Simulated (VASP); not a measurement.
These are PBE GGA, VASP's PBE PAW potentials (set 64) (plane waves; VASP 6.6.1) values and carry that method's errors.

The input files of a VASP run:

**KPOINTS**
```
Automatic mesh
0
Gamma
1 1 1
0 0 0
```

### INCAR
```
SYSTEM=C31OSi31
PREC=Normal; ENCUT=400; LREAL=Auto
LASPH=.True.; ISYM=0; NELECT=253.0
EDIFF=1E-6; NELM=100; NELMIN=4
ALGO=Fast
ISMEAR=0; SIGMA=0.05
GGA=PE
ISPIN=2; MAGMOM=63*0.0476; NUPDOWN=3
LWAVE=.True.; LCHARG=.False.; LORBIT=11
LHYPERFINE=.True.
```

POSCAR:
```
C31OSi31
1
    8.7583314357     0.0000000000     0.0000000000
    0.0000000000     8.7583314357     0.0000000000
    0.0000000000     0.0000000000     8.7583314357
Si C O
31 31 1
Direct
  0.4973978930   0.9990215350   0.9987736010
  0.7492235795   0.2501741916   0.9989828604
  0.7492367285   0.9993137087   0.2499056369
  0.9992252265   0.9991447020   0.9988864917
  0.2492868683   0.2470519628   0.9988348255
  0.5004758737   0.4988454951   0.9990456695
  0.7506358300   0.7495267105   0.0002468985
  0.2493215111   0.9990507173   0.2468382187
  0.7543595690   0.5040947225   0.2492440642
  0.5004982496   0.9993008011   0.4985934413
  0.7543567961   0.2494346170   0.5039111146
  0.7506562254   0.0004249741   0.7493184307
  0.9998369089   0.5003261938   0.0002314176
  0.2494397911   0.7489627507   0.9988975544
  0.0008387010   0.2499466145   0.2497068288
  0.2495556808   0.4989880229   0.2499252731
  0.5001747758   0.7505995640   0.2497093627
  0.9998766584   0.0004690740   0.5001402804
  0.2495698314   0.2502397297   0.4986102713
  0.4997506736   0.5041434256   0.5039235395
  0.7504965820   0.7512286708   0.4999611857
  0.2494719707   0.9991820041   0.7486650865
  0.5001628249   0.2499331749   0.7503559821
  0.7504755114   0.5002208305   0.7509744731
  0.0001297841   0.7499057372   0.2492603536
  0.0014628588   0.5002313681   0.4999970378
  0.2506854263   0.7496027816   0.5001555925
  0.0001859854   0.2494880956   0.7496382498
  0.2507086697   0.5003644104   0.7493773793
  0.4997790562   0.7499190543   0.7496627348
  0.0001252372   0.7499144577   0.7496943676
  0.6392442484   0.1094002526   0.1091286128
  0.8720784715   0.3745505786   0.1279889114
  0.8721045136   0.1282218506   0.3743331847
  0.1238301824   0.1240302188   0.1238142742
  0.3596828984   0.3888751388   0.1092528596
  0.6247671985   0.6218144704   0.1279895190
  0.8756780166   0.8735645504   0.1250384107
  0.3597408428   0.1095291888   0.3886024062
  0.8753192254   0.6250432725   0.3761875289
  0.6247753117   0.1281722995   0.6216346401
  0.8753189715   0.3764328822   0.6248263730
  0.8756826464   0.1252915333   0.8732912152
  0.1238632348   0.6253818267   0.1250692172
  0.3743400457   0.8735703392   0.1237794434
  0.1252900224   0.3754030762   0.3750615867
  0.3784383481   0.6218473551   0.3743429093
  0.6256561948   0.8750152456   0.3750402836
  0.1239158794   0.1253606325   0.6250895148
  0.3784619023   0.3745839920   0.6216072105
  0.6267172312   0.6250818720   0.6248084319
  0.8752071006   0.8754673029   0.6246210330
  0.3743273846   0.1240317964   0.8733378746
  0.6256070978   0.3753351425   0.8747353680
  0.8751925882   0.6248730179   0.8752525947
  0.1243662558   0.8740731302   0.3750691492
  0.1257360014   0.6249081671   0.6246877987
  0.3756101274   0.8736084167   0.6251097027
  0.1243751690   0.3753092059   0.8738409515
  0.3756232814   0.6253732770   0.8733754345
  0.6256623339   0.8740265217   0.8738231580
  0.1248346648   0.8745257073   0.8742376011
  0.6440323309   0.3938136405   0.3936245768
```

POTCAR, in this order: Si C O (PBE.64 set). Program: vasp_gam. Read from the step before: WAVECAR.

What VASP printed:

OSZICAR:
```
       N       E                     dE             d eps       ncg     rms          rms(c)
DAV:   1    -0.474723399390E+03   -0.47472E+03   -0.17441E-05   792   0.104E-02    0.347E-03
RMM:   2    -0.474723399176E+03    0.21429E-06   -0.25524E-06   437   0.368E-03    0.201E-03
RMM:   3    -0.474723399126E+03    0.50044E-07   -0.66976E-07   467   0.174E-03    0.101E-03
RMM:   4    -0.474723399133E+03   -0.68212E-08   -0.16743E-07   392   0.887E-04
   1 F= -.47472340E+03 E0= -.47472340E+03  d E =-.249664E-11  mag=     3.0000
```

File OUTCAR:
```
------------------------ aborting loop because EDIFF is reached ----------------------------------------
  FORCE on cell =-STRESS in cart. coord.  units (eV):
  Direction    XX          YY          ZZ          XY          YZ          ZX
  --------------------------------------------------------------------------------------
  Total      -13.7133075    -13.7004063    -13.6978745      1.2701484      1.2870465      1.2818635
  in kB      -32.7030809    -32.6723145    -32.6662767      3.0290115      3.0693097      3.0569493
  external PRESSURE =     -32.6805574 kB  Pullay stress =       0.0000000 kB
  volume of cell :      671.84
      direct lattice vectors                 reciprocal lattice vectors
     8.758331436  0.000000000  0.000000000     0.114176999  0.000000000  0.000000000
     0.000000000  8.758331436  0.000000000     0.000000000  0.114176999  0.000000000
     0.000000000  0.000000000  8.758331436     0.000000000  0.000000000  0.114176999
 POSITION                                       TOTAL-FORCE (eV/Angst)
 -----------------------------------------------------------------------------------
      4.35638      8.74976      8.74759        -0.003027     -0.002573     -0.001634
      6.56195      2.19111      8.74942         0.000160      0.004424      0.004428
      6.56206      8.75232      2.18876         0.003868     -0.000129      0.006416
      8.75155      8.75084      8.74858        -0.000407      0.001742      0.002823
      2.18334      2.16376      8.74813         0.004108      0.000198     -0.003245
      4.38333      4.36905      8.74997         0.000284      0.005065      0.003684
      6.57432      6.56460      0.00216        -0.004878     -0.000235      0.003255
      2.18364      8.75002      2.16189         0.000802     -0.002929     -0.001389
      6.60693      4.41503      2.18296        -0.006828      0.001128      0.003715
      4.38353      8.75221      4.36685         0.000434     -0.002268      0.006673
      6.60691      2.18463      4.41342        -0.003794      0.007670      0.000058
      6.57450      0.00372      6.56278        -0.006896      0.003849      0.000252
      8.75690      4.38202      0.00203         0.004225     -0.000521      0.003669
      2.18468      6.55966      8.74868         0.000601     -0.009495      0.001876
      0.00735      2.18912      2.18702         0.002983      0.004078      0.003783
      2.18569      4.37030      2.18893         0.000737      0.002685      0.008929
      4.38070      6.57400      2.18704         0.001711     -0.004287      0.002313
      8.75725      0.00411      4.38039        -0.000169      0.001576     -0.007646
      2.18582      2.19168      4.36699        -0.001532      0.011919      0.007056
      4.37698      4.41546      4.41353        -0.001482     -0.005580     -0.009026
      6.57310      6.57951      4.37883        -0.000506     -0.009320     -0.003093
      2.18496      8.75117      6.55706        -0.000992     -0.001531     -0.002813
      4.38059      2.18900      6.57187         0.001200      0.002798     -0.004025
      6.57291      4.38110      6.57728        -0.001334     -0.001194     -0.011110
      0.00114      6.56792      2.18310        -0.000326     -0.011154      0.006827
      0.01281      4.38119      4.37914        -0.000897      0.001241     -0.002919
      2.19559      6.56527      4.38053         0.008818     -0.005604     -0.003044
      0.00163      2.18510      6.56558        -0.007397      0.010235     -0.007408
      2.19579      4.38236      6.56330         0.005940      0.001130     -0.003976
      4.37723      6.56804      6.56579         0.005285     -0.011263     -0.005813
      0.00110      6.56800      6.56607         0.004502     -0.007681     -0.005860
      5.59871      0.95816      0.95578        -0.002041     -0.002257     -0.004077
      7.63795      3.28044      1.12097         0.006319     -0.010550     -0.002251
      7.63818      1.12301      3.27853         0.006140      0.000297     -0.005465
      1.08455      1.08630      1.08441        -0.004383      0.002311      0.002348
      3.15022      3.40590      0.95687        -0.001057      0.001754     -0.013394
      5.47192      5.44606      1.12097        -0.000881      0.004582      0.002509
      7.66948      7.65097      1.09513         0.000076      0.005834      0.008424
      3.15073      0.95929      3.40351        -0.002185     -0.014176      0.001616
      7.66634      5.47434      3.29478        -0.005042     -0.000635     -0.003771
      5.47199      1.12258      5.44448        -0.000570      0.003527      0.003669
      7.66633      3.29692      5.47244        -0.003104     -0.006325     -0.003136
      7.66952      1.09734      7.64857         0.003378      0.006782      0.004340
      1.08484      5.47730      1.09540        -0.001153      0.008288      0.003516
      3.27859      7.65102      1.08410        -0.000387      0.003290      0.003924
      1.09733      3.28790      3.28491         0.005725     -0.004259     -0.004141
      3.31449      5.44635      3.27862         0.007172      0.011816     -0.004302
      5.47970      7.66367      3.28473         0.000571      0.007116     -0.003769
      1.08530      1.09795      5.47474        -0.001427      0.002189      0.007360
      3.31469      3.28073      5.44424         0.002150     -0.008952      0.008661
      5.48900      5.47467      5.47228        -0.001077     -0.000817      0.001120
      7.66535      7.66763      5.47064        -0.003918      0.011856     -0.001740
      3.27848      1.08631      7.64898         0.000216      0.003403     -0.000390
      5.47927      3.28731      7.66122         0.001446     -0.004695      0.005107
      7.66523      5.47284      7.66575        -0.004236     -0.004422      0.009664
      1.08924      7.65542      3.28498        -0.008122     -0.001719      0.003347
      1.10124      5.47315      5.47122         0.006118     -0.001170     -0.001725
      3.28972      7.65135      5.47492         0.006711      0.002789      0.002386
      1.08932      3.28708      7.65339        -0.008254      0.000416     -0.002454
      3.28983      5.47723      7.64931         0.001782      0.003123     -0.000949
      5.47976      7.65501      7.65323         0.000383      0.001004     -0.002429
      1.09334      7.65939      7.65686         0.003466      0.010206      0.008148
      5.64065      3.44915      3.44749        -0.009011     -0.014580     -0.014903
 -----------------------------------------------------------------------------------
    total drift:                                0.000552     -0.023985     -0.042352
  FREE ENERGIE OF THE ION-ELECTRON SYSTEM (eV)
  ---------------------------------------------------
  free  energy   TOTEN  =      -474.7233991330 eV

  energy  without entropy=     -474.7233991330  energy(sigma->0) =     -474.72339913

 total charge

# of ion       s       p       d       tot
------------------------------------------
    1        0.699   0.971   0.000   1.670
    2        0.699   0.974   0.000   1.673
    3        0.699   0.974   0.000   1.673
    4        0.697   0.959   0.000   1.657
    5        0.699   0.971   0.000   1.670
    6        0.699   0.974   0.000   1.673
    7        0.697   0.951   0.000   1.648
    8        0.699   0.971   0.000   1.670
    9        0.702   0.909   0.000   1.611
   10        0.699   0.974   0.000   1.673
   11        0.702   0.909   0.000   1.611
   12        0.697   0.951   0.000   1.648
   13        0.697   0.951   0.000   1.648
   14        0.697   0.959   0.000   1.657
   15        0.697   0.961   0.000   1.658
   16        0.699   0.974   0.000   1.673
   17        0.697   0.961   0.000   1.658
   18        0.697   0.951   0.000   1.648
   19        0.699   0.974   0.000   1.673
   20        0.702   0.909   0.000   1.611
   21        0.698   0.963   0.000   1.661
...
```
(Selected blocks of OUTCAR.)

At this cut-off the stress carries a Pulay error, which pulls relaxed volumes low. The cell is charged, with a uniform compensating background.  The supercell is sampled at Γ alone, which is coarse: total energies, pressure and levels can be off, energies of defects by several tenths of an eV.

The cell is a supercell with a defect, built from SiC (zinc blende): O_C-vac_Si, charge +1. NUPDOWN=3 holds it in a high-spin state with three unpaired electrons. The lowest empty spin-down level (7.98 eV) lies below the highest filled spin-up level (8.04 eV), so this is probably not the ground state: a state with one unpaired electron should be compared.
